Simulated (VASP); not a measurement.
Computed with r2SCAN meta-GGA, VASP's PBE PAW potentials (set 64) (plane waves; VASP).

A VASP calculation is set up with these files.

INCAR:
```
# general
SYSTEM  = Hf
PREC    = Accurate
ENCUT   = 530
LREAL   = .False.
LASPH   = .True.

# electronic loop
EDIFF   = 1E-7
NELM    = 100
ALGO    = Normal
LMAXMIX = 6
LMIXTAU = .True.

# smearing
ISMEAR  = 1
SIGMA   = 0.1

# functional
METAGGA = R2SCAN

# ions
IBRION  = 6
NSW     = 1
ISIF    = 3
POTIM   = 0.015
NFREE   = 2

# output
LWAVE   = .False.
LCHARG  = .False.
```

POSCAR:
```
Hf
1
   -1.7674900000     1.7674900000     1.7674900000
    1.7674900000    -1.7674900000     1.7674900000
    1.7674900000     1.7674900000    -1.7674900000
Hf
1
Direct
  0.0000000000   0.0000000000   0.0000000000
```

### KPOINTS
```
Automatic
0
G
 13 13 13
```

POTCAR, in this order: Hf_pv (PBE.64 set). Program: vasp_std.

The run wrote:

### OUTCAR
```
 ion  position               nearest neighbor table
   1  0.000  0.000  0.000-
  LATTYP: Found a body centered cubic cell.
 ALAT       =     3.5349800000
 Subroutine PRICEL returns:
 Original cell was already a primitive cell.
 Subroutine GETGRP returns: Found 48 space group operations
The static configuration has the point symmetry O_h .
The dynamic configuration has the point symmetry O_h .
 Subroutine INISYM returns: Found 48 space group operations
 Subroutine IBZKPT returns following result:
 Found     84 irreducible k-points:

 Following reciprocal coordinates:
            Coordinates               Weight
  0.000000  0.000000  0.000000      1.000000
  0.076923  0.000000  0.000000     12.000000
  0.153846  0.000000  0.000000     12.000000
  0.230769  0.000000  0.000000     12.000000
  0.307692  0.000000  0.000000     12.000000
  0.384615  0.000000  0.000000     12.000000
  0.461538  0.000000  0.000000     12.000000
  0.076923  0.076923  0.000000     24.000000
  0.153846  0.076923  0.000000     48.000000
  0.230769  0.076923  0.000000     48.000000
  0.307692  0.076923  0.000000     48.000000
  0.384615  0.076923  0.000000     48.000000
  0.461538  0.076923  0.000000     24.000000
  0.153846  0.153846  0.000000     24.000000
  0.230769  0.153846  0.000000     48.000000
  0.307692  0.153846  0.000000     48.000000
  0.384615  0.153846  0.000000     48.000000
  0.230769  0.230769  0.000000     24.000000
  0.307692  0.230769  0.000000     48.000000
  0.384615  0.230769  0.000000     24.000000
  0.307692  0.307692  0.000000     24.000000
  0.076923  0.076923  0.076923      8.000000
  0.153846  0.076923  0.076923     24.000000
  0.230769  0.076923  0.076923     24.000000
  0.307692  0.076923  0.076923     24.000000
  0.384615  0.076923  0.076923     24.000000
 -0.076923  0.076923  0.076923      6.000000
  0.153846  0.153846  0.076923     24.000000
  0.230769  0.153846  0.076923     48.000000
  0.307692  0.153846  0.076923     48.000000
  0.384615  0.153846  0.076923     24.000000
 -0.153846  0.153846  0.076923     24.000000
  0.230769  0.230769  0.076923     24.000000
  0.307692  0.230769  0.076923     48.000000
 -0.230769  0.230769  0.076923     24.000000
 -0.153846  0.230769  0.076923     24.000000
  0.307692  0.307692  0.076923      8.000000
 -0.307692  0.307692  0.076923     24.000000
 -0.230769  0.307692  0.076923     48.000000
 -0.384615  0.384615  0.076923     24.000000
 Subroutine IBZKPT_HF returns following result:
   k-points           NKPTS =     84   k-points in BZ     NKDIM =     84   number of bands    NBANDS=      9
   number of dos      NEDOS =    301   number of ions     NIONS =      1
   total plane-waves  NPLWV =  13824
   dimension x,y,z NGX =    24 NGY =   24 NGZ =   24
   dimension x,y,z NGXF=    48 NGYF=   48 NGZF=   48
   ions per type =               1
   PREC   = accura    normal or accurate (medium, high low for compatibility)
   ISTART =      0    job   : 0-new  1-cont  2-samecut
   ICHARG =      2    charge: 1-file 2-atom 10-const
   ISPIN  =      1    spin polarized calculation?
   LNONCOLLINEAR =      F non collinear calculations
   LSORBIT =      F    spin-orbit coupling
   INIWAV =      1    electr: 0-lowe 1-rand  2-diag
   ENCUT  =  530.0 eV  38.95 Ry    6.24 a.u.   5.75  5.75  5.75*2*pi/ulx,y,z
   NELM   =    100;   NELMIN=  2; NELMDL= -5     # of ELM steps
   EDIFF  = 0.1E-06   stopping-criterion for ELM
   LREAL  =      F    real-space projection
   NLSPLINE    = F    spline interpolate recip. space projectors
   LMAXMIX     =    6 max onsite mixed and CHGCAR
...
```

**OSZICAR**
```
...
DAV:   1    -0.449409298707E+02   -0.40910E-02   -0.70811E-01 11487   0.720E+00    0.779E-01
DAV:   2    -0.449364771844E+02    0.44527E-02   -0.16841E-02 12585   0.985E-01    0.481E-01
DAV:   3    -0.449360521330E+02    0.42505E-03   -0.21520E-03 13630   0.509E-01    0.218E-01
DAV:   4    -0.449369191443E+02   -0.86701E-03   -0.33988E-03 14184   0.374E-01    0.183E-01
DAV:   5    -0.449371176233E+02   -0.19848E-03   -0.69793E-04 11543   0.254E-01    0.812E-02
DAV:   6    -0.449365590050E+02    0.55862E-03   -0.10102E-04 11690   0.107E-01    0.448E-02
DAV:   7    -0.449369694205E+02   -0.41042E-03   -0.40612E-05 11129   0.611E-02    0.877E-03
DAV:   8    -0.449368133669E+02    0.15605E-03   -0.18072E-05 11231   0.523E-02    0.354E-03
DAV:   9    -0.449368401430E+02   -0.26776E-04   -0.10405E-06 11132   0.125E-02    0.771E-04
DAV:  10    -0.449368290874E+02    0.11056E-04   -0.13784E-07  8217   0.424E-03    0.981E-04
DAV:  11    -0.449368364278E+02   -0.73405E-05   -0.61124E-08  5618   0.275E-03    0.397E-04
DAV:  12    -0.449368375367E+02   -0.11089E-05   -0.37776E-09  5393   0.793E-04    0.864E-05
DAV:  13    -0.449368367057E+02    0.83106E-06   -0.76823E-10  5376   0.309E-04    0.491E-05
DAV:  14    -0.449368381584E+02   -0.14527E-05   -0.93014E-10  5370   0.372E-04    0.240E-05
DAV:  15    -0.449368379458E+02    0.21259E-06   -0.74044E-11  5370   0.109E-04    0.258E-05
DAV:  16    -0.449368379794E+02   -0.33565E-07   -0.84934E-12  5367   0.331E-05
  10 F= -.44936838E+02 E0= -.44936484E+02  d E =-.106151E-02
       N       E                     dE             d eps       ncg     rms          rms(c)
DAV:   1    -0.449578478276E+02   -0.21010E-01   -0.81439E-01 11326   0.784E+00    0.883E-01
DAV:   2    -0.449351159928E+02    0.22732E-01   -0.37061E-02 12367   0.126E+00    0.703E-01
DAV:   3    -0.449373962378E+02   -0.22802E-02   -0.47341E-03 13487   0.752E-01    0.320E-01
DAV:   4    -0.449364417665E+02    0.95447E-03   -0.66305E-03 13885   0.492E-01    0.294E-01
DAV:   5    -0.449368029044E+02   -0.36114E-03   -0.12276E-03 11762   0.319E-01    0.145E-01
DAV:   6    -0.449368313499E+02   -0.28446E-04   -0.25566E-04 11740   0.151E-01    0.984E-02
DAV:   7    -0.449368365455E+02   -0.51956E-05   -0.89916E-05 11219   0.923E-02    0.385E-03
DAV:   8    -0.449368373718E+02   -0.82632E-06   -0.12171E-06 13516   0.119E-02    0.818E-03
DAV:   9    -0.449368377916E+02   -0.41982E-06   -0.15390E-07  8647   0.476E-03    0.214E-03
DAV:  10    -0.449368378934E+02   -0.10179E-06   -0.13307E-07  8710   0.491E-03    0.387E-04
DAV:  11    -0.449368379122E+02   -0.18779E-07   -0.68972E-09  5441   0.951E-04
  11 F= -.44936838E+02 E0= -.44936484E+02  d E =-.106158E-02
       N       E                     dE             d eps       ncg     rms          rms(c)
DAV:   1    -0.449540652822E+02   -0.17227E-01   -0.63444E-01 11440   0.675E+00    0.735E-01
DAV:   2    -0.449379437759E+02    0.16122E-01   -0.19560E-02 12537   0.979E-01    0.482E-01
DAV:   3    -0.449392892925E+02   -0.13455E-02   -0.23000E-03 13014   0.514E-01    0.220E-01
DAV:   4    -0.449360828313E+02    0.32065E-02   -0.41629E-03 13637   0.379E-01    0.188E-01
DAV:   5    -0.449364408779E+02   -0.35805E-03   -0.86081E-04 11273   0.276E-01    0.637E-02
DAV:   6    -0.449371777887E+02   -0.73691E-03   -0.15789E-04 11770   0.143E-01    0.433E-02
DAV:   7    -0.449366140993E+02    0.56369E-03   -0.91401E-05 11050   0.983E-02    0.955E-03
DAV:   8    -0.449368110131E+02   -0.19691E-03   -0.22313E-05 10960   0.586E-02    0.859E-03
DAV:   9    -0.449368084477E+02    0.25653E-05   -0.92202E-07 11876   0.103E-02    0.257E-03
DAV:  10    -0.449368417279E+02   -0.33280E-04   -0.31389E-07 11829   0.674E-03    0.125E-03
DAV:  11    -0.449368398229E+02    0.19050E-05   -0.21151E-08  5496   0.168E-03    0.438E-04
DAV:  12    -0.449368365655E+02    0.32574E-05   -0.18788E-08  5411   0.182E-03    0.117E-04
DAV:  13    -0.449368379402E+02   -0.13747E-05   -0.26222E-09  5386   0.575E-04    0.907E-05
DAV:  14    -0.449368376333E+02    0.30686E-06   -0.21501E-10  5379   0.158E-04    0.574E-05
DAV:  15    -0.449368379977E+02   -0.36437E-06   -0.64887E-11  5379   0.960E-05    0.448E-05
DAV:  16    -0.449368379134E+02    0.84292E-07   -0.25444E-11  5374   0.620E-05
  12 F= -.44936838E+02 E0= -.44936484E+02  d E =-.106151E-02
       N       E                     dE             d eps       ncg     rms          rms(c)
DAV:   1    -0.449578384937E+02   -0.21000E-01   -0.83247E-01 11243   0.789E+00    0.883E-01
DAV:   2    -0.449351293723E+02    0.22709E-01   -0.37109E-02 12384   0.127E+00    0.706E-01
DAV:   3    -0.449374067933E+02   -0.22774E-02   -0.47029E-03 13675   0.748E-01    0.324E-01
DAV:   4    -0.449364440991E+02    0.96269E-03   -0.66527E-03 13785   0.491E-01    0.293E-01
DAV:   5    -0.449367933808E+02   -0.34928E-03   -0.13457E-03 11823   0.331E-01    0.138E-01
DAV:   6    -0.449368349428E+02   -0.41562E-04   -0.21338E-04 11635   0.145E-01    0.820E-02
DAV:   7    -0.449368364587E+02   -0.15159E-05   -0.72677E-05 11206   0.811E-02    0.504E-03
DAV:   8    -0.449368373481E+02   -0.88935E-06   -0.11566E-06 13503   0.118E-02    0.944E-03
DAV:   9    -0.449368378342E+02   -0.48612E-06   -0.23501E-07 11235   0.544E-03    0.180E-03
DAV:  10    -0.449368378896E+02   -0.55363E-07   -0.10342E-07  6984   0.416E-03
  13 F= -.44936838E+02 E0= -.44936484E+02  d E =-.106167E-02
       N       E                     dE             d eps       ncg     rms          rms(c)
DAV:   1    -0.449351787593E+02    0.16591E-02   -0.13134E+00  1519   0.110E+01    0.508E-01
DAV:   2    -0.449355847266E+02   -0.40597E-03   -0.57326E-02  1669   0.240E+00    0.297E-01
DAV:   3    -0.449367266412E+02   -0.11419E-02   -0.48340E-03  2025   0.799E-01    0.689E-02
DAV:   4    -0.449336745200E+02    0.30521E-02   -0.81000E-03  1752   0.895E-01    0.709E-02
DAV:   5    -0.449364970657E+02   -0.28225E-02   -0.20758E-03  1556   0.576E-01    0.358E-03
DAV:   6    -0.449380674265E+02   -0.15704E-02   -0.51266E-04  1767   0.221E-01    0.275E-03
DAV:   7    -0.449376606075E+02    0.40682E-03   -0.67981E-05  1722   0.763E-02    0.171E-03
DAV:   8    -0.449376318149E+02    0.28793E-04   -0.26419E-06  1941   0.182E-02    0.785E-04
DAV:   9    -0.449376710979E+02   -0.39283E-04   -0.97850E-07  1547   0.111E-02    0.340E-04
DAV:  10    -0.449376427108E+02    0.28387E-04   -0.39770E-07  1538   0.709E-03    0.146E-04
DAV:  11    -0.449376694747E+02   -0.26764E-04   -0.15264E-07  1410   0.406E-03    0.104E-04
DAV:  12    -0.449376692940E+02    0.18075E-06   -0.28977E-09   772   0.642E-04    0.938E-05
DAV:  13    -0.449376692367E+02    0.57243E-07   -0.24532E-10   766   0.150E-04
  14 F= -.44937669E+02 E0= -.44937247E+02  d E =-.126726E-02
       N       E                     dE             d eps       ncg     rms          rms(c)
DAV:   1    -0.449114410461E+02    0.26228E-01   -0.38341E+00  1512   0.189E+01    0.149E-01
DAV:   2    -0.449370828844E+02   -0.25642E-01   -0.18030E-01  1525   0.445E+00    0.837E-02
DAV:   3    -0.449348065492E+02    0.22763E-02   -0.40667E-03  1684   0.762E-01    0.334E-02
DAV:   4    -0.449361571456E+02   -0.13506E-02   -0.49875E-03  1744   0.844E-01    0.151E-02
DAV:   5    -0.449376784614E+02   -0.15213E-02   -0.10130E-03  1563   0.457E-01    0.410E-03
DAV:   6    -0.449375979688E+02    0.80493E-04   -0.14604E-04  1797   0.142E-01    0.148E-03
DAV:   7    -0.449376582695E+02   -0.60301E-04   -0.12351E-04  1787   0.113E-01    0.154E-03
DAV:   8    -0.449376674389E+02   -0.91694E-05   -0.46284E-06  1740   0.210E-02    0.120E-03
DAV:   9    -0.449376695667E+02   -0.21278E-05   -0.73120E-07  1876   0.857E-03    0.397E-04
DAV:  10    -0.449376680951E+02    0.14716E-05   -0.44394E-07  1716   0.673E-03    0.660E-05
DAV:  11    -0.449376685110E+02   -0.41596E-06   -0.91051E-08   964   0.309E-03    0.235E-05
DAV:  12    -0.449376683715E+02    0.13956E-06   -0.11614E-08   759   0.139E-03    0.135E-05
DAV:  13    -0.449376684104E+02   -0.38898E-07   -0.95836E-10   759   0.309E-04
  15 F= -.44937668E+02 E0= -.44937246E+02  d E =-.126726E-02
```

OUTCAR:
```
------------------------ aborting loop because EDIFF is reached ----------------------------------------
  FORCE on cell =-STRESS in cart. coord.  units (eV):
  Direction    XX          YY          ZZ          XY          YZ          ZX
  --------------------------------------------------------------------------------------
  Total        0.0021377      0.0021377      0.0021377     -0.0000000      0.0000000      0.0000000
  in kB        0.1550672      0.1550672      0.1550672     -0.0000000      0.0000000      0.0000000
  external PRESSURE =       0.1550672 kB  Pullay stress =       0.0000000 kB
  volume of cell :       22.09
      direct lattice vectors                 reciprocal lattice vectors
    -1.767490000  1.767490000  1.767490000     0.000000000  0.282887032  0.282887032
     1.767490000 -1.767490000  1.767490000     0.282887032  0.000000000  0.282887032
     1.767490000  1.767490000 -1.767490000     0.282887032  0.282887032  0.000000000
 POSITION                                       TOTAL-FORCE (eV/Angst)
 -----------------------------------------------------------------------------------
     -0.01500      0.00000      0.00000         0.000000      0.000000     -0.000000
 -----------------------------------------------------------------------------------
    total drift:                                0.000009      0.000000      0.000000
  FREE ENERGIE OF THE ION-ELECTRON SYSTEM (eV)
  ---------------------------------------------------
  free  energy   TOTEN  =       -44.9376684104 eV

  energy  without entropy=      -44.9364011540  energy(sigma->0) =      -44.93724599

   1 f  =    0.000000 THz     0.000000 2PiTHz    0.000000 cm-1     0.000000 meV
             X         Y         Z           dx          dy          dz
      0.000000  0.000000  0.000000     1.000000    0.000000    0.000000

   2 f  =    0.000000 THz     0.000000 2PiTHz    0.000000 cm-1     0.000000 meV
             X         Y         Z           dx          dy          dz
      0.000000  0.000000  0.000000     0.000000    1.000000    0.000000

   3 f  =    0.000000 THz     0.000000 2PiTHz    0.000000 cm-1     0.000000 meV
             X         Y         Z           dx          dy          dz
      0.000000  0.000000  0.000000     0.000000    0.000000    1.000000

 ELASTIC MODULI CONTR FROM IONIC RELAXATION (kBar)
 Direction    XX          YY          ZZ          XY          YZ          ZX
 --------------------------------------------------------------------------------
 XX           0.0000      0.0000      0.0000      0.0000      0.0000      0.0000
 YY           0.0000      0.0000      0.0000      0.0000      0.0000      0.0000
 ZZ           0.0000      0.0000      0.0000      0.0000      0.0000      0.0000
 XY           0.0000      0.0000      0.0000      0.0000      0.0000      0.0000
 YZ           0.0000      0.0000      0.0000      0.0000      0.0000      0.0000
 ZX           0.0000      0.0000      0.0000      0.0000      0.0000      0.0000
 --------------------------------------------------------------------------------

 TOTAL ELASTIC MODULI (kBar)
 Direction    XX          YY          ZZ          XY          YZ          ZX
 --------------------------------------------------------------------------------
 XX         217.2627   1466.8410   1466.8410     -0.0000      0.0000     -0.0000
 YY        1466.8410    217.2627   1466.8410     -0.0000     -0.0000      0.0000
 ZZ        1466.8410   1466.8410    217.2627      0.0000      0.0000      0.0000
 XY          -0.0000     -0.0000      0.0000    532.4242      0.0000     -0.0000
 YZ           0.0000     -0.0000      0.0000      0.0000    532.4242      0.0000
 ZX          -0.0000      0.0000      0.0000     -0.0000      0.0000    532.4242
 --------------------------------------------------------------------------------
```
(Selected blocks of OUTCAR.)

Finite-difference elastic constants of metals are sensitive to mesh and smearing; shear constants can be off by tens of GPa.

The structure comes from a computed database's Hf entry (Im-3m); this is hafnium's high-temperature bcc phase, not the hcp ground state. C11 (217 kBar) lies below C12 (1467 kBar), so the static bcc lattice is mechanically unstable here and held only by symmetry. The residual pressure is just 0.16 kB, so the cell is close to its bcc equilibrium volume at this level.
